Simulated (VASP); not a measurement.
A 71-atom supercell of GaN (wurtzite) holds O on the N site with a neighbouring Ga vacancy in charge state +0. It is relaxed twice in a fixed cell: once without spin polarisation, which leaves levels at the Fermi energy partly filled, and once with spin polarisation and the total moment held at 2 μB. An open-shell state with opposite spins and no total moment was not tried. The numbers are results of PBE GGA, VASP's PBE PAW potentials (set 64) (plane waves; VASP), not measurements. Numerical set-up: PREC = Normal, LREAL = Auto, ISYM = 0, EDIFF = 1E-5, 400 eV cut-off, 1×1×1 Γ-centred mesh, Gaussian smearing of 0.050 eV, potentials Ga N O.

The supercell is sampled at Γ alone, which is coarse: total energies, pressure and levels can be off, energies of defects by several tenths of an eV.

Q: Which of these two states lies lower, and by how much?

A: The state with 2 μB lies lower, by 0.42 eV.

The cell is a supercell with a defect, built from GaN (wurtzite).
